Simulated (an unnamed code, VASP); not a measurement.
# SiO2 (P3_121): VASP beside the unnamed code

One calculation is typed for both programs; each brings its own data sets. How far apart do they land? The two relaxations start from unlike cells of this crystal (the structure described is the unnamed code's start), so only their ends are compared.

Main program and level: unnamed code; plane waves, with VASP 6.6.1 beside it; PBE.

### 1. The starting structure

The structure is trigonal, space group P3_121 (No. 152). The conventional cell has a = 4.951 Å, b = 4.951 Å, c = 5.443 Å, α = 90.00°, β = 90.00°, γ = 120.00°. Nearest to Si lie 4 O at 1.62 Å. Nearest to O lie 2 Si at 1.62 Å. Farther neighbours and most contacts between anions are not listed.

### 2. VASP: relaxation of cell and atoms, PBE

The relaxed volume is the usual yardstick between codes: in a stiff, nearly cubic crystal its relative difference is about their pressure difference at one cell divided by the bulk modulus.

Lines of VASP's logs that name or quote its potential files are left out.

The input, INCAR:

```
SYSTEM = SiO2
PREC = Accurate
ENCUT = 600
EDIFF = 1E-07
NELM = 120
ISMEAR = 0
SIGMA = 0.01
LREAL = .FALSE.
ALGO = Normal
GGA = PE
NBANDS = 33
LORBIT = 11
LWAVE = .FALSE.
LCHARG = .FALSE.
ISIF = 3
IBRION = 2
NSW = 80
EDIFFG = -0.005
LASPH = .TRUE.
GGA_COMPAT = .FALSE.
NELMIN = 4
EFERMI = MIDGAP
KPAR = 2
```

The input, POSCAR:

```
SiO2
1.0
    5.0133123100     -0.0000000074      0.0000000000
   -2.5066566677      4.3416557968      0.0000000000
    0.0000000000      0.0000000000      5.5129027158
Si O
3 6
Direct
    0.4757615954      0.9999999851      0.3333333333
    0.0000000118      0.4757615687      0.6666666667
    0.5242384281      0.5242384014      0.0000000000
    0.4144962985      0.2568546437      0.2059485551
    0.7431453532      0.1576416132      0.5392818884
    0.8423583837      0.5855036984      0.8726152217
    0.2568546704      0.4144962718      0.7940514449
    0.1576416399      0.7431453265      0.4607181116
    0.5855037251      0.8423583570      0.1273847783
```

The input, KPOINTS:

```
Automatic mesh
0
Gamma
7 7 5
0 0 0
```

PAW data sets: Si and O (PBE family, release 64).

The run is started by

```bash
$ mpirun -np 2 vasp_std
```

Numbers of over 12 decimals in the logs are rounded to 6 here.

Output:

```text
[banner, memory and clock lines left out]
running    2 mpi-ranks, on    1 nodes
 distrk:  each k-point on    1 cores,    2 groups
 distr:  one band on    1 cores,    1 groups

 POSCAR found type information on POSCAR SiO
 POSCAR found :  2 types and       9 ions
 LDA part: xc-table for (Slater+PW92), standard interpolation
 POSCAR, INCAR and KPOINTS ok, starting setup
 FFT: planning ... GRIDC
 FFT: planning ... GRID_SOFT
 FFT: planning ... GRID
 WAVECAR not read
 entering main loop
       N       E                     dE             d eps       ncg     rms          rms(c)
DAV:   1     0.308559424455E+03    0.30856E+03   -0.26926E+04  2112   0.149E+03
DAV:   2    -0.586890335150E+02   -0.36725E+03   -0.35472E+03  2746   0.320E+02
DAV:   3    -0.803238690916E+02   -0.21635E+02   -0.21538E+02  2672   0.825E+01
DAV:   4    -0.805787095115E+02   -0.25484E+00   -0.25456E+00  2639   0.999E+00
DAV:   5    -0.805827303929E+02   -0.40209E-02   -0.40186E-02  2632   0.124E+00    0.248E+01
DAV:   6    -0.711327283704E+02    0.94500E+01   -0.36565E+01  2470   0.323E+01    0.117E+01
DAV:   7    -0.711528483525E+02   -0.20120E-01   -0.95985E-01  2552   0.491E+00    0.432E+00
DAV:   8    -0.711538966408E+02   -0.10483E-02   -0.43871E-02  2590   0.163E+00    0.165E+00
DAV:   9    -0.711661805762E+02   -0.12284E-01   -0.25095E-02  2496   0.117E+00    0.344E-01
DAV:  10    -0.711679372687E+02   -0.17567E-02   -0.38002E-03  2551   0.332E-01    0.105E-01
DAV:  11    -0.711678457309E+02    0.91538E-04   -0.10451E-03  2648   0.189E-01    0.160E-02
DAV:  12    -0.711678548612E+02   -0.91303E-05   -0.27313E-05  2608   0.306E-02    0.165E-02
DAV:  13    -0.711678571349E+02   -0.22736E-05   -0.12669E-05  2584   0.198E-02    0.366E-03
DAV:  14    -0.711678577504E+02   -0.61549E-06   -0.54725E-07  2600   0.432E-03    0.753E-04
DAV:  15    -0.711678577514E+02   -0.10496E-08   -0.28283E-08  1872   0.102E-03
   1 F= -.71167858E+02 E0= -.71167858E+02  d E =-.711679E+02
[...]
2 F= -.71167883E+02 E0= -.71167883E+02  d E =-.255219E-04
[...]
3 F= -.71167884E+02 E0= -.71167884E+02  d E =-.261500E-04
 curvature:  -0.56 expect dE=-0.278E-04 dE for cont linesearch -0.173E-07
 trial: gam= 1.09660 g(F)=  0.622E-05 g(S)=  0.435E-04 ort = 0.117E-05 (trialstep = 0.430E+00)
 search vector abs. value=  0.106E-03
 bond charge predicted
       N       E                     dE             d eps       ncg     rms          rms(c)
DAV:   1    -0.711679122470E+02   -0.28374E-04   -0.18237E-03  2140   0.279E-01    0.261E-02
DAV:   2    -0.711679049772E+02    0.72697E-05   -0.25305E-05  2632   0.314E-02    0.129E-02
DAV:   3    -0.711679022628E+02    0.27144E-05   -0.30366E-06  2679   0.115E-02    0.399E-03
DAV:   4    -0.711679019809E+02    0.28198E-06   -0.61019E-07  2648   0.516E-03    0.814E-04
DAV:   5    -0.711679019461E+02    0.34764E-07   -0.37406E-08  1413   0.121E-03
   4 F= -.71167902E+02 E0= -.71167902E+02  d E =-.180447E-04
 trial-energy change:   -0.000018  1 .order   -0.000018   -0.000022   -0.000015
 step:   1.2897(harm=  1.2897)  dis= 0.00047  next Energy=   -71.167917 (dE=-0.329E-04)
 reached required accuracy - stopping structural energy minimisation
```

OUTCAR, selected parts (step 2):

```text
ion  position               nearest neighbor table
   1  0.476  1.000  0.333-   8 1.63   4 1.63   5 1.63   9 1.63   2 3.12   2 3.12   3 3.12   3 3.12

  LATTYP: Found a hexagonal cell.
 ALAT       =     5.0133123100
 C/A-ratio  =     1.0996527595

 Subroutine GETGRP returns: Found  6 space group operations
 (whereof  2 operations were pure point group operations)

The static configuration has the point symmetry C_2 .
 The point group associated with its full space group is D_3 .

 Found     32 irreducible k-points:

   k-points           NKPTS =     32   k-points in BZ     NKDIM =     32   number of bands    NBANDS=     33

   dimension x,y,z NGX =    40 NGY =   40 NGZ =   48
   dimension x,y,z NGXF=    80 NGYF=   80 NGZF=   96

   ENCUT  =  600.0 eV  44.10 Ry    6.64 a.u.  10.01 10.01 11.01*2*pi/ulx,y,z

   NELECT =      48.0000    total number of electrons

 k-points in reciprocal lattice and weights: Automatic mesh
   0.00000000  0.00000000  0.00000000       0.004
   0.14285714 -0.00000000  0.00000000       0.024
   0.28571429 -0.00000000  0.00000000       0.024
   0.42857143  0.00000000  0.00000000       0.024
   0.14285714  0.14285714  0.00000000       0.024
   0.28571429  0.14285714  0.00000000       0.049
   0.42857143  0.14285714  0.00000000       0.024
   0.28571429  0.28571429  0.00000000       0.024
   0.00000000  0.00000000  0.20000000       0.008
[...]
0.42857143  0.14285714  0.40000000       0.049
   0.28571429  0.28571429  0.40000000       0.049

 average (electrostatic) potential at core
       1 -87.0590       2 -87.0590       3 -87.0590       4 -72.8460       5 -72.8460
       6 -72.8460       7 -72.8460       8 -72.8460       9 -72.8460

 E-fermi :   3.4942

 k-point     1 :       0.0000    0.0000    0.0000
  band No.  band energies     occupation
    ...
     20      -0.2963      2.00000
     21      -0.2963      2.00000
     22       0.1413      2.00000
     23       0.3206      2.00000
     24       0.3206      2.00000
     25       6.3446      0.00000
     26       9.7378      0.00000
     27       9.7378      0.00000
     28      10.0046      0.00000
     29      10.0046      0.00000
    ...

 k-point     2 :       0.1429   -0.0000    0.0000
  band No.  band energies     occupation
    ...
     20      -0.3484      2.00000
     21      -0.3103      2.00000
     22       0.0355      2.00000
     23       0.3790      2.00000
     24       0.4014      2.00000
     25       6.6491      0.00000
     26       9.6412      0.00000
     27       9.7093      0.00000
     28      10.1131      0.00000
     29      10.1609      0.00000
    ...

 k-point     3 :       0.2857   -0.0000    0.0000
  band No.  band energies     occupation
    ...
     20      -0.4102      2.00000
     21      -0.3160      2.00000
     22      -0.1273      2.00000
     23       0.4147      2.00000
     24       0.5378      2.00000
     25       7.4138      0.00000
     26       9.6132      0.00000
     27       9.7497      0.00000
     28      10.2865      0.00000
     29      10.4806      0.00000
    ...

  Total        0.0430354      0.0430354      0.0040908     -0.0000000      0.0000000      0.0000000
  in kB        0.5748262      0.5748262      0.0546410     -0.0000001      0.0000000      0.0000000
  external PRESSURE =       0.4014311 kB  Pullay stress =       0.0000000 kB

  energy-cutoff  :      600.00
  volume of cell :      119.95
      direct lattice vectors                 reciprocal lattice vectors
     5.014035028 -0.000000007  0.000000000     0.199440171  0.115146860 -0.000000000
    -2.507018027  4.342281689 -0.000000000     0.000000000  0.230293673 -0.000000000
     0.000000000  0.000000000  5.509278349    -0.000000000 -0.000000000  0.181511976

 POSITION                                       TOTAL-FORCE (eV/Angst)
 -----------------------------------------------------------------------------------
     -0.12113      4.34228      1.83643         0.001112     -0.000000      0.000000
     -1.19294      2.06624      3.67285        -0.000556      0.000963      0.000000
      1.31407      2.27604      0.00000        -0.000556     -0.000963      0.000000
      1.43458      1.11512      1.13494        -0.000380     -0.000932      0.002198
      3.33102      0.68483      2.97137         0.000997      0.000137      0.002198
      2.75545      2.54233      4.80780        -0.000617      0.000795      0.002198
      0.24843      1.79995      4.37433        -0.000617     -0.000795     -0.002198
     -1.07243      3.22716      2.53791        -0.000380      0.000932     -0.002198
      0.82400      3.65746      0.70148         0.000997     -0.000137     -0.002198
 -----------------------------------------------------------------------------------
    total drift:                               -0.000306      0.000142      0.000017

  FREE ENERGIE OF THE ION-ELECTRON SYSTEM (eV)
  ---------------------------------------------------
  free  energy   TOTEN  =       -71.1679019461 eV

  energy  without entropy=      -71.1679019461  energy(sigma->0) =      -71.16790195

 reached required accuracy - stopping structural energy minimisation

 total charge
# of ion       s       p       d       tot
------------------------------------------
    1        0.637   0.977   0.000   1.614
    2        0.637   0.977   0.000   1.614
    3        0.637   0.977   0.000   1.614
    4        1.544   3.691   0.000   5.234
    5        1.544   3.691   0.000   5.234
    6        1.544   3.691   0.000   5.234
    7        1.544   3.691   0.000   5.234
    8        1.544   3.691   0.000   5.234
    9        1.544   3.691   0.000   5.234
--------------------------------------------------
tot         11.172  25.077   0.000  36.248

[... 3 further parts left out ...]
```

CONTCAR:

```
SiO2
   1.00000000000000
     5.0140350278046659   -0.0000000074874779    0.0000000000000000
    -2.5070180267510782    4.3422816888117657   -0.0000000000000000
     0.0000000000000000    0.0000000000000000    5.5092783494712689
  Si              O
     3     6
Direct
     0.4758413350087360    0.9999999850999970    0.3333333332999970
     0.0000000117999974    0.4758413083087356    0.6666666667000030
     0.5241586884912641    0.5241586617912637    0.0000000000000000
     0.4145167668408662    0.2568058207529343    0.2060059829394705
     0.7431941761470672    0.1577109044879355    0.5393393162394676
     0.8422890924120661    0.5854832300591283    0.8726726495394718
     0.2568058474529348    0.4145167401408658    0.7939940170605294
     0.1577109311879359    0.7431941494470667    0.4606606837605324
     0.5854832567591287    0.8422890657120656    0.1273273504605283
```

The run keeps the 6 symmetry operations of its start, so it cannot find a distortion of lower symmetry.

### 3. The unnamed code: relaxation of cell and atoms, PBE

The unnamed code runs on its default PAW (the set named soft_2) files.

Its own start cell and the same functional and mesh now go to the unnamed code.

The input, input.yaml:

```yaml
crystal:
  lattice:
    - [4.9508194, 0.0, 0.0]
    - [-2.4754097, 4.2875354, 0.0]
    - [0.0, 0.0, 5.4429398]
  atoms:
    - { symbol: Si, position: [0.4707135, 0.0, 0.33333333] }
    - { symbol: Si, position: [0.0, 0.4707135, 0.66666667] }
    - { symbol: Si, position: [0.5292865, 0.5292865, 0.0] }
    - { symbol: O, position: [0.4126695, 0.2664252, 0.2141206] }
    - { symbol: O, position: [0.7335748, 0.1462443, 0.54745393] }
    - { symbol: O, position: [0.8537557, 0.5873305, 0.88078727] }
    - { symbol: O, position: [0.2664252, 0.4126695, 0.7858794] }
    - { symbol: O, position: [0.1462443, 0.7335748, 0.45254607] }
    - { symbol: O, position: [0.5873305, 0.8537557, 0.11921273] }
basis:
  ecutwfc: 420
  xc_grid: 2
hamiltonian:
  xc: pbe
kpoints:
  mp_grid: { grid: [7, 7, 5] }
scf:
  occupations: { method: fixed }
  max_iter: 100
relax:
  f_tol: 0.005
  max_steps: 60
  cell: {}
output:
  forces: true
  stress: true
checkpoint:
  write: "../cell.run"
  compress: false
  write_wavefunctions: false
  write_every: 100000
```

The run is started by

```bash
$ dft run input.yaml --threads 4 --pin off --max-ram 7536MiB --backend cpu --events-out ev --progress --plain --runs-dir out
```

Output:

```text
Engine: dft, x86_64-unknown-linux-gnu
Pseudopotentials: kind: paw
Pseudopotential: Si, paw, valence charge 4, recommended cutoff 420 eV (normal), Si.paw
Pseudopotential: O, paw, valence charge 6, recommended cutoff 420 eV (normal), O.paw
Functional definition: PBE
  parameter kappa = 0.804
  parameter beta = 0.066725
  exchange = pbe_x(kappa = kappa, mu = beta*pi^2/3)
  correlation = pbe_c(beta = beta)
Crystal: 9 atoms, lattice volume = 115.536 Å³
Basis set: ecut = 420 eV, 2221 PW (Γ), exchange–correlation on 72×72×80 points (8 copies of the dense FFT grid, shifted against one another)
Bands: 33, of which v1, the nominal top of the filled ones, is band 24 counted from 1 (23 counted from 0)
Symmetry: 6 space group operations
Space group: P3121 (ITA 152), of the structure as read, at distance tolerance 4.9e-5 Å
k-points: 32 of 245 (time reversal used)
Non-local potential: Si, projectors of the file, l = 0: 2, l = 1: 2, l = 2: 2
Non-local potential: O, projectors of the file, l = 0: 2, l = 1: 2, l = 2: 1
PAW form: soft (Blöchl's): semilocal exchange-correlation on the pseudo side does not see the compensation charge
PAW one-centre angular grid: Si, 110 points (default); XC on 64 Gauss nodes
PAW one-centre angular grid: O, 110 points (default); XC on 64 Gauss nodes
Initial density: superposition of atomic densities (neutral atoms: chi_scale 0, normalization atom), corrected by the library's trained network
Initial wavefunctions: pseudopotential atomic-orbital guess
Functional: x = pbe(κ = 0.804, μ = 0.219515), c = pbe(β = 0.066725)
SCF iter   1: F=—  HF=-5322.194593 eV  |F-HF|=—  |Δ(HF+E_count)|=         —  Δρ=1.37e-3  dr2=1.19e-3  ethr=1.77e-3  ⟨swp⟩=5.0  Hψ=4803  notcnv=0  defer=205
preconditioner: auto → Resta (q_TF=auto, 2.357 Å⁻¹)  ε∞=3.0  [insulator: Δε(μ)=5.837 eV  Ē_g=16.827 eV  n_scr=22 (ndim 8)  ℏωp=23.9 eV  f_vac=0.118  ε∞_Penn≈3.0]
SCF iter   2: F=—  HF=-5322.196264 eV  |F-HF|=—  |Δ(HF+E_count)|=   1.67e-3  Δρ=5.70e-4  dr2=1.35e-4  ethr=2.48e-6  ⟨swp⟩=2.2  Hψ=1954  notcnv=0  defer=223
SCF iter   3: F=—  HF=-5322.196719 eV  |F-HF|=—  |Δ(HF+E_count)|=   4.55e-4  Δρ=2.32e-4  dr2=3.28e-5  ethr=2.82e-7  ⟨swp⟩=2.0  Hψ=1619  notcnv=0  defer=191
automatic band count: iteration 3 solves 32 bands in place of 33: the levels show a gap, and the empty bands left out lie too high to hold charge; the band table lists the bands solved (type scf.n_extra_bands for more)
SCF iter   4: F=—  HF=-5322.196796 eV  |F-HF|=—  |Δ(HF+E_count)|=   7.74e-5  Δρ=3.81e-5  dr2=1.61e-6  ethr=6.84e-8  ⟨swp⟩=2.1  Hψ=1727  notcnv=0  defer=189
SCF iter   5: F=—  HF=-5322.196799 eV  |F-HF|=—  |Δ(HF+E_count)|=   3.34e-6  Δρ=1.03e-5  dr2=1.42e-7  ethr=3.35e-9  ⟨swp⟩=2.3  Hψ=1626  notcnv=0  defer=191
SCF iter   6: F=-5322.196800 eV  HF=-5322.196800 eV  |F-HF|=1.08e-8  |Δ(HF+E_count)|=   4.10e-7  Δρ=2.22e-6  dr2=4.53e-9  ethr=2.08e-10  ⟨swp⟩=4.1  Hψ=3404  notcnv=0
SCF 1 converged in 6 iterations: F = -5322.196800 eV  dr2 = 4.53e-9
  greatest PAW one-centre occupation: 0.862 electrons in one spin orbital (limit 2), on the O atom at site 8 (counted from 0), in its partial waves of l = 0
relax step   1: F+E_penalty+E_count = -5322.19679973 eV  Δ(F+E_penalty+E_count) = +0.000e0 eV  max|allowed force component| = 9.402e-2 eV/Å  Δτ_max = 0.0000 Å  P = +2.829 GPa  Ω = 115.536 Å³  (6 SCF iters, dr2 threshold 1.00e-7 eV, accepted)
[...]
relax step   7: F+E_penalty+E_count = -5322.21981117 eV  Δ(F+E_penalty+E_count) = +1.684e-3 eV  max|allowed force component| = 1.765e-3 eV/Å  Δτ_max = 0.0126 Å  P = +0.032 GPa  Ω = 120.056 Å³  energy of the carried Pulay correction = -2.322e-3 eV  (5 SCF iters, dr2 threshold 1.88e-7 eV, accepted)
[...]
relax step   8: F+E_penalty+E_count = -5322.21898876 eV  Δ(F+E_penalty+E_count) = +8.224e-4 eV  max|allowed force component| = 7.070e-4 eV/Å  Δτ_max = 0.0057 Å  P = -0.010 GPa  Ω = 120.289 Å³  energy of the carried Pulay correction = -3.203e-3 eV  (7 SCF iters, accepted)
[...]
relax step   9: F+E_penalty+E_count = -5322.22219964 eV  Δ(F+E_penalty+E_count) = -3.211e-3 eV  max|allowed force component| = 7.054e-4 eV/Å  Δτ_max = 0.0000 Å  P = +0.013 GPa  Ω = 120.289 Å³  stress off target by 1.39e-2 GPa  SCF on the basis re-selected at this cell (its energy is not comparable with the rows above)  (5 SCF iters)
basis re-selected at this cell: Δ(F+E_penalty+E_count) = -3.211e-3 eV, ΔP = +0.023 GPa vs the last step (what re-selecting the basis moved, of the pressure what is left beyond the Pulay correction that the steps carried, after the strain that the cell walked since its last selection, with what the two solves' SCF thresholds leave and, on support functions, any second-order correction that the steps lacked; it is no m [...]
SCF converged after 5 iterations
Free energy (F): -5322.222200 eV
Harris-Foulkes:  -5322.222200 eV  (|F-HF|=7.28e-12)
Internal energy: -5322.222200 eV  (E = F + TS)
E sigma→0 (E₀):  -5322.222200 eV
Fermi energy:    1.984371 eV
--- Per-component energies (eV) ---
  E_band       = -228.940082
  E_kinetic    = 1204.112614
  E_local      = -3056.141992  (includes V_loc(G=0)·N_el)
  E_nonlocal   = 359.391664
  E_hartree    = 1101.433917
  E_xc         = -611.708327
  E_vxc        = -709.888281  (∫ρ·V_xc dr)
  E_paw        = -2493.283172  (= ΣΔE_a)
  E_vpaw       = -229.297681  (= ΣTr[D̂ρ^β])
  E_aug_tail   = 0.015606  (compensation charges beyond the density's cutoff)
  E_ewald      = -1826.042508
  E_smearing   = -0.000000  (= −TS)
  E_closure    = -0.000000  (closes the sum)
  Σ components = -5322.222200   (vs F -5322.222200, Δ=0.00e0)
--- Forces (eV/Å), atoms counted from 1 ---
  atom   1  Si     0.00016891    -0.00000000     0.00000000
  atom   2  Si    -0.00008446     0.00014628     0.00000000
  atom   3  Si    -0.00008446    -0.00014628    -0.00000000
  atom   4  O      0.00045029    -0.00055456    -0.00008612
  atom   5  O      0.00025512     0.00066724    -0.00008612
  atom   6  O     -0.00070540    -0.00011268    -0.00008612
  atom   7  O     -0.00070540     0.00011268     0.00008612
  atom   8  O      0.00045029     0.00055456     0.00008612
  atom   9  O      0.00025512    -0.00066724     0.00008612
  max |Σ_I F_I| component: 4.54e-17 eV/Å
--- Stress (GPa, compression-positive) ---
        0.013860      -0.000000       0.000000
        0.000000       0.013860      -0.000000
        0.000000      -0.000000       0.010913
  P = ⅓ Tr σ = 0.0129 GPa (0.129 kbar)
--- Relaxed structure (7 steps of the walk, 7 accepted, 2 SCFs on fresh bases) ---
  F+E_penalty+E_count = -5322.22219964 eV   max|allowed force component| = 7.054e-4 eV/Å   (the final SCF, on the basis selected at the relaxed cell)
  cell:  # Å, volume = 120.2891 Å³
    - [5.021027, 0, 1.675905712855706e-17]
    - [-2.510514, 4.348337, -8.37952856427853e-18]
    - [1.8424937644831747e-17, 0, 5.509476]
  atoms:
    - { symbol: Si, position: [0.476587, 0, 0.333333] }
    - { symbol: Si, position: [5.306478105250361e-17, 0.476587, 0.666667] }
    - { symbol: Si, position: [0.523413, 0.523413, -5.726438926774368e-19] }
    - { symbol: O, position: [0.414498, 0.255635, 0.205316] }
    - { symbol: O, position: [0.744365, 0.158862, 0.538649] }
    - { symbol: O, position: [0.841138, 0.585502, 0.871983] }
    - { symbol: O, position: [0.255635, 0.414498, 0.794684] }
    - { symbol: O, position: [0.158862, 0.744365, 0.461351] }
    - { symbol: O, position: [0.585502, 0.841138, 0.128017] }
```

The job ended after 10 s (4 threads of Intel Xeon Platinum 8488C (Sapphire Rapids), shared host; peak memory 0.51 GiB).

### 4. Differences

Known differences besides the potentials themselves: fixed occupations in the unnamed code, narrow Gaussian smearing in VASP; the cutoff is 420 eV in the unnamed code and 600 eV in VASP; the unnamed code adds a Pulay correction to the stress that steers its cell, VASP none. Total energies have different zeros and are not compared.

Compared:

```csv
quantity,unnamed code,VASP,difference
volume (Å³),120.29,119.95,+0.28 %
"edge a after relaxation, in the typed setting (Å)",5.021,5.014,+0.14 %
"edge c after relaxation, in the typed setting (Å)",5.510,5.509,+0.00 %
```

### 5. Summary of results

```
difference in volume (relaxation of cell and atoms, PBE) : 0.28 %
```

**Reading.** The difference in volume is 0.28 % (relaxation of cell and atoms, PBE), within the 1.2 % picked in this series as the mark of a large difference, as far as the stopping tolerances let one tell. Such differences can come from data sets, numerical settings and the points named under the comparisons, not from the functional's error against experiment.

[Lines on the potential files, build, host, timing and source positions are cut from VASP's logs without a mark.]

[Logs are printed without paths, hosts, clocks, repeated set-up lines and the standing remarks that a program may print on its own settings, such as how far it seeks lower states.]

[Hosts, paths, dates, database ids (printed as entryN), source tags and the programs' standing remarks are cut or masked in the printed files.]

[VASP runs that did not converge can be left out without a line of their own.]
